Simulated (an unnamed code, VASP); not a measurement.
## Sn2Se3S in two plane-wave programs

Wanted: the spread between two codes on one cell, functional and k mesh. The cell is generated by rule, not measured, and may not be a known phase. The cell is taken from a series of runs on this material, whose earlier steps may have relaxed, scaled, displaced or heated it; both programs get it as it stands.

Method: plane waves, with VASP 6.6.1 beside it; PBEsol, spin-orbit coupling, in the unnamed code.

The structure was built from a prototype and need not be the compound's stable phase.

## (1) The structure

Symmetry: P3m1, No. 156, trigonal system. Conventional cell: a = 3.730 Å, b = 3.730 Å, c = 12.428 Å, α = 90.00°, β = 90.00°, γ = 120.00°. Sn has 6 Se at 2.68 to 2.69 Å nearest. Nearest to Sn lie 3 S at 2.60 Å and 3 Se at 2.68 Å. Nearest to Se lie 3 Sn at 2.69 Å. Nearest to Se lie 3 Sn at 2.68 Å. S has 3 Sn at 2.60 Å nearest. It derives from S1Se1Sn1. Farther neighbours and most contacts between anions are not listed.

## (2) the unnamed code: single point, PBEsol, spin-orbit coupling

The unnamed code runs on its PAW fully relativistic soft_1 files.

With cell and atoms fixed, the geometry can't cause a difference; cores, projectors, grids and the points listed under the comparison can.

input.yaml reads:

```yaml
crystal:
  lattice:
    - [3.7300299615, 0.0, 0.0]
    - [-1.8650149808, 3.2303007035, 0.0]
    - [0.0, 0.0, 12.4281198983]
  atoms:
    - { symbol: Sn, position: [0.0, 0.0, 0.2376708463] }
    - { symbol: Se, position: [0.3333333333, 0.6666666667, 0.3669835274] }
    - { symbol: Se, position: [0.6666666667, 0.3333333333, 0.1089220232] }
    - { symbol: Sn, position: [0.6666666667, 0.3333333333, 0.7726054625] }
    - { symbol: S, position: [0.0, 0.0, 0.8891389907] }
    - { symbol: Se, position: [0.3333333333, 0.6666666667, 0.6440183924] }
kpoints:
  mp_grid: { grid: [12, 12, 2] }
  band_path:
    path:
      - [0.0, 0.0, 0.0]
      - [0.5, 0.0, 0.0]
      - [0.33333333, 0.33333333, 0.0]
      - [0.0, 0.0, 0.5]
      - [0.5, 0.0, 0.5]
      - [0.33333333, 0.33333333, 0.5]
      - [0.1, 0.0, 0.0]
      - [0.5, 0.0, 0.4]
    npoints: 1
hamiltonian:
  xc: pbesol
  pseudopotentials: { kind: paw_fr, paw: { folder: soft_1 }, xc_functional: pbe }
scf:
  occupations: { method: fermi_dirac, width: 0.02 }
  n_extra_bands: 12
magnetization:
  noncollinear: true
  spin_orbit: true
output:
  eigenvalues: true
  forces: true
  stress: true
  write_density: true
  write_potential: true
  elf: true
  volumetric_format: npy
```

The run is started by

```bash
> dft run input.yaml --threads 2 --pin off --max-ram 92160MiB --backend cuda --events-out ev --progress --plain --runs-dir out --devices 1 --max-vram 13GiB
```

Numbers of over 12 decimals in the logs are rounded to 6 here.

What it wrote:

```text
scf.n_extra_bands = 12 over 82 filled bands (N_el = 82.0): the run solves 94 bands
GPUs: using 1 of 1 available (devices: 1).
Engine: dft, x86_64-unknown-linux-gnu
Pseudopotentials: kind: paw_fr
Pseudopotential: Sn, paw, valence charge 14, recommended cutoff 420 eV (normal), soft_1/Sn.paw
Pseudopotential: Se, paw, valence charge 16, recommended cutoff 420 eV (normal), soft_1/Se.paw
Pseudopotential: S, paw, valence charge 6, recommended cutoff 420 eV (normal), soft_1/S.paw
Functional definition: PBEsol
  exchange = pbesol_x
  correlation = pbesol_c
non-collinear run that drives no moment, with spin-orbit: no starting moment large enough to seed its density (crystal.atoms[].spin), no starting occupations that ask for one, no magnetisation constraint and no magnetic field, so the semilocal B_xc is pinned to zero
device memory: the entry about to start is reckoned to put 4.8 GiB on a device that reports 50.5 GiB free (of which the cap on the GPU budget leaves the run 13.0 GiB)
GPU FFT provider: cuFFT
GPU libraries: cuBLAS 13.8.2, cuFFT 12.4.0, cuSOLVER 12.3.4
Crystal: 6 atoms, lattice volume = 149.748 Å³
Basis set: ecut = 420 eV, 2945 PW (Γ), exchange–correlation on 50×50×180 points (8 copies of the dense FFT grid, shifted against one another)
Bands: 94, of which v1, the nominal top of the filled ones, is band 82 counted from 1 (81 counted from 0)
Symmetry: 6 space group operations + 6 with time reversal
Magnetic group: BNS 156.50 (UNI 1280), of the structure as read, at distance tolerance 5.3e-5 Å
k-points: 38 of 288 (time reversal used)
Projection manifold: j_resolved (fully-relativistic pseudo-atomic orbitals)
Non-local potential: Sn, projectors of the file, resolved by j, l = 0: 2, l = 1: 4, l = 2: 4, l = 3: 2
Non-local potential: Se, projectors of the file, resolved by j, l = 0: 2, l = 1: 4, l = 2: 6, l = 3: 2
Non-local potential: S, projectors of the file, resolved by j, l = 0: 2, l = 1: 4, l = 2: 2
PAW form: soft (Blöchl's): semilocal exchange-correlation on the pseudo side does not see the compensation charge
PAW frozen core: Sn, regenerated for the run's functional, and the local potential with it (the file was generated under x = pbe(κ = 0.804, μ = 0.219515), c = pbe(β = 0.066725))
PAW frozen core: Se, regenerated for the run's functional, and the local potential with it (the file was generated under x = pbe(κ = 0.804, μ = 0.219515), c = pbe(β = 0.066725))
PAW frozen core: S, regenerated for the run's functional, and the local potential with it (the file was generated under x = pbe(κ = 0.804, μ = 0.219515), c = pbe(β = 0.066725))
PAW one-centre angular grid: Sn, 590 points (default); XC on 64 Gauss nodes
PAW one-centre angular grid: Se, 590 points (default); XC on 64 Gauss nodes
PAW one-centre angular grid: S, 110 points (default); XC on 64 Gauss nodes
Initial density: superposition of atomic densities (chi_scale 0.1, normalization cell, long waves kept (reshape's long-wave potential 0.32 eV rms))
Initial wavefunctions: pseudopotential atomic-orbital guess
GPU buffer pool allocated for 56250 grid points (all kernels)
GPU transforms: local potential and band sums: pruned to the plane-wave sphere, on 25×25×90
Functional: x = pbesol(κ = 0.804, μ = 0.123457), c = pbesol(β = 0.046)
SCF iter   1: F=—  HF=-29064.914464 eV  |F-HF|=—  |Δ(HF+E_count)|=         —  Δρ=3.40e-2  dr2=4.99e0  dr2_m=0.00e0 (ungated)  ethr=3.10e-3  |M|=0.00e0 ∫|m|=0.00e0 μB  |m|>n=0.0e0 m-floor=0.0e0 τ_xc=0.0e0  β_m=0.30  ⟨swp⟩=7.4  Hψ=16341  notcnv=0
preconditioner: auto → Resta (q_TF=auto, 2.468 Å⁻¹)  ε∞=4.6  [insulator: Δε(μ)=0.058 eV  Ē_g=9.034 eV  σ=0.020 eV  W_gap=0.62  n_scr=50 (ndim 8)  ℏωp=17.2 eV  f_vac=0.067  D(μ)=1.03/eV (n_scr^D=4)  ε∞_Penn≈4.6]
spin=Noncollinear: Resta preconditioning applied to the charge; magnetization (m_x, m_y, m_z) channels mix plain (no charge-response kernel on spin).
SCF iter   2: F=—  HF=-29064.236984 eV  |F-HF|=—  |Δ(HF+E_count)|=   6.77e-1  Δρ=2.30e-2  dr2=1.43e0  dr2_m=0.00e0 (ungated)  ethr=3.10e-3  |M|=0.00e0 ∫|m|=0.00e0 μB  |m|>n=0.0e0 m-floor=0.0e0 τ_xc=0.0e0  β_m=0.47  ⟨swp⟩=2.1  Hψ=4407  notcnv=0  defer=264
SCF iter   3: F=—  HF=-29063.909437 eV  |F-HF|=—  |Δ(HF+E_count)|=   3.28e-1  Δρ=9.26e-3  dr2=1.71e-1  dr2_m=0.00e0 (ungated)  ethr=1.74e-3  |M|=0.00e0 ∫|m|=0.00e0 μB  |m|>n=0.0e0 m-floor=0.0e0 τ_xc=0.0e0  β_m=0.54  ⟨swp⟩=2.3  Hψ=4357  notcnv=0  defer=264
SCF iter   4: F=—  HF=-29063.875396 eV  |F-HF|=—  |Δ(HF+E_count)|=   3.40e-2  Δρ=3.16e-3  dr2=1.64e-2  dr2_m=0.00e0 (ungated)  ethr=2.08e-4  |M|=0.00e0 ∫|m|=0.00e0 μB  |m|>n=0.0e0 m-floor=0.0e0 τ_xc=0.0e0  β_m=0.69  ⟨swp⟩=2.3  Hψ=4552  notcnv=0  defer=264
SCF iter   5: F=—  HF=-29063.875278 eV  |F-HF|=—  |Δ(HF+E_count)|=   1.18e-4  Δρ=8.01e-4  dr2=1.78e-3  dr2_m=0.00e0 (ungated)  ethr=2.00e-5  |M|=0.00e0 ∫|m|=0.00e0 μB  |m|>n=0.0e0 m-floor=0.0e0 τ_xc=0.0e0  β_m=0.70  ⟨swp⟩=2.0  Hψ=6788  notcnv=0  defer=268
SCF iter   6: F=—  HF=-29063.875972 eV  |F-HF|=—  |Δ(HF+E_count)|=   6.94e-4  Δρ=4.19e-4  dr2=3.98e-4  dr2_m=0.00e0 (ungated)  ethr=2.17e-6  |M|=0.00e0 ∫|m|=0.00e0 μB  |m|>n=0.0e0 m-floor=0.0e0 τ_xc=0.0e0  β_m=0.85  ⟨swp⟩=2.0  Hψ=6409  notcnv=0  defer=268
SCF iter   7: F=—  HF=-29063.876589 eV  |F-HF|=—  |Δ(HF+E_count)|=   6.17e-4  Δρ=1.12e-4  dr2=3.84e-5  dr2_m=0.00e0 (ungated)  ethr=4.86e-7  |M|=0.00e0 ∫|m|=0.00e0 μB  |m|>n=0.0e0 m-floor=0.0e0 τ_xc=0.0e0  β_m=0.84  ⟨swp⟩=2.0  Hψ=6284  notcnv=0  defer=268
SCF iter   8: F=—  HF=-29063.876534 eV  |F-HF|=—  |Δ(HF+E_count)|=   5.52e-5  Δρ=4.59e-5  dr2=5.06e-6  dr2_m=0.00e0 (ungated)  ethr=4.68e-8  |M|=0.00e0 ∫|m|=0.00e0 μB  |m|>n=0.0e0 m-floor=0.0e0 τ_xc=0.0e0  β_m=0.88  ⟨swp⟩=2.0  Hψ=6426  notcnv=0  defer=268
SCF iter   9: F=—  HF=-29063.876543 eV  |F-HF|=—  |Δ(HF+E_count)|=   8.85e-6  Δρ=1.77e-5  dr2=7.03e-7  dr2_m=0.00e0 (ungated)  ethr=6.17e-9  |M|=0.00e0 ∫|m|=0.00e0 μB  |m|>n=0.0e0 m-floor=0.0e0 τ_xc=0.0e0  β_m=0.84  ⟨swp⟩=2.0  Hψ=6422  notcnv=0  defer=268
SCF iter  10: F=—  HF=-29063.876544 eV  |F-HF|=—  |Δ(HF+E_count)|=   1.00e-6  Δρ=6.15e-6  dr2=1.17e-7  dr2_m=0.00e0 (ungated)  ethr=1.22e-10  |M|=0.00e0 ∫|m|=0.00e0 μB  |m|>n=0.0e0 m-floor=0.0e0 τ_xc=0.0e0  β_m=0.83  ⟨swp⟩=17.8  Hψ=36449  notcnv=0
SCF iter  11: F=-29063.876544 eV  HF=-29063.876544 eV  |F-HF|=1.01e-8  |Δ(HF+E_count)|=   1.17e-7  Δρ=2.44e-6  dr2=1.01e-8  dr2_m=0.00e0 (ungated)  ethr=1.22e-10  |M|=0.00e0 ∫|m|=0.00e0 μB  |m|>n=0.0e0 m-floor=0.0e0 τ_xc=0.0e0  ⟨swp⟩=12.9  Hψ=34013  notcnv=0
SCF 1 converged in 11 iterations: F = -29063.876544 eV  dr2 = 1.01e-8
  greatest PAW one-centre occupation: 0.999 electrons in one spin orbital (limit 2), on the Se atom at site 2 (counted from 0), in its partial waves of l = 2
device memory: the entry about to start is reckoned to put 2.8 GiB on a device that reports 48.6 GiB free (of which the cap on the GPU budget leaves the run 13.0 GiB)
NSCF: frozen V_eff on 8 k-points
SCF converged after 11 iterations
Magnetization: |M| = 0.0000 μB,  M = (+0.0000, +0.0000, +0.0000) μB
Absolute magnetization: 0.0000 μB (∫|m|)
  site 0: m = (+0.0000, +0.0000, +0.0000) μB, |m| = 0.0000 μB  (R = 1.11 Å)
  site 1: m = (+0.0000, +0.0000, +0.0000) μB, |m| = 0.0000 μB  (R = 1.11 Å)
  site 2: m = (+0.0000, +0.0000, +0.0000) μB, |m| = 0.0000 μB  (R = 1.11 Å)
  site 3: m = (+0.0000, +0.0000, +0.0000) μB, |m| = 0.0000 μB  (R = 1.07 Å)
  site 4: m = (+0.0000, +0.0000, +0.0000) μB, |m| = 0.0000 μB  (R = 1.07 Å)
  site 5: m = (+0.0000, +0.0000, +0.0000) μB, |m| = 0.0000 μB  (R = 1.11 Å)
Free energy (F): -29063.876544 eV
Harris-Foulkes:  -29063.876544 eV  (|F-HF|=1.01e-8)
Internal energy: -29063.876503 eV  (E = F + TS)
E sigma→0 (E₀):  -29063.876523 eV
Entropy (-TS):   -0.000042 eV (-0.007 meV/atom)
Fermi energy:    7.876113 eV
--- Per-component energies (eV) ---
  E_band       = -1373.560652
  E_kinetic    = 777.769690
  E_local      = -11542.116472  (includes V_loc(G=0)·N_el)
  E_nonlocal   = -727.111346
  E_hartree    = 5932.714021
  E_xc         = -590.860131
  E_vxc        = -514.340369  (∫ρ·V_xc dr)
  E_paw        = -15454.149963  (= ΣΔE_a)
  E_vpaw       = -1233.190103  (= ΣTr[D̂ρ^β])
  E_aug_tail   = -0.000568  (compensation charges beyond the density's cutoff)
  E_ewald      = -7463.795814
  E_core_change = 3.674080  (= ΣΔE_core)
  E_smearing   = -0.000042  (= −TS)
  E_closure    = 0.000000  (closes the sum)
  Σ components = -29063.876544   (vs F -29063.876544, Δ=0.00e0)
--- Forces (eV/Å), atoms counted from 1 ---
  atom   1  Sn     0.00000000     0.00000000     0.01668778
  atom   2  Se     0.00000000     0.00000000    -0.00126996
  atom   3  Se    -0.00000000    -0.00000000     0.00915471
  atom   4  Sn    -0.00000000    -0.00000000    -0.00687213
  atom   5  S      0.00000000     0.00000000    -0.01895055
  atom   6  Se    -0.00000000    -0.00000000     0.00123646
  max |Σ_I F_I| component: 1.37e-5 eV/Å
--- Stress (GPa, compression-positive) ---
        1.980800       0.000000       0.000000
        0.000000       1.980800       0.000000
        0.000000       0.000000       2.231072
  P = ⅓ Tr σ = 2.0642 GPa (20.642 kbar)
--- Band table (eV; the first three rows and the last of 38) ---
  k-point 0: bands = [... 78 lower, 7.4872, 7.4872, 7.7786, 7.7786, 8.7077, 8.7077, 10.2605, 10.2605, ... 8 higher]
  k-point 1: bands = [... 78 lower, 7.5001, 7.5001, 7.7843, 7.7843, 9.4424, 9.4424, 9.8969, 9.8969, ... 8 higher]
  k-point 2: bands = [... 78 lower, 7.4587, 7.5079, 7.7238, 7.7271, 9.2082, 9.2504, 10.3621, 10.3713, ... 8 higher]
  k-point 37: bands = [... 78 lower, 6.4908, 6.5653, 6.7151, 6.7511, 9.3184, 9.3746, 9.3902, 9.4012, ... 8 higher]
```

It took 13 s on 1 × NVIDIA H100 80GB HBM3 (shared by up to 6 runs) with 2 threads of AMD EPYC 7R13 (Zen 3), shared host; peak memory 1.4 GiB.

Reading the cycles: dr2 is the Hartree energy of the density residual (eV), the measure of convergence; HF is the Harris–Foulkes estimate of the energy, which meets the free energy F at convergence.

(Part 1 of 2 ends here.)

[Lines on the potential files, build, host, timing and source positions are cut from VASP's logs without a mark.]

[Logs are printed without paths, hosts, clocks, repeated set-up lines and the standing remarks that a program may print on its own settings, such as how far it seeks lower states.]

[Hosts, paths, dates, database ids (printed as entryN), source tags and the programs' standing remarks are cut or masked in the printed files.]

[VASP runs that did not converge can be left out without a line of their own.]
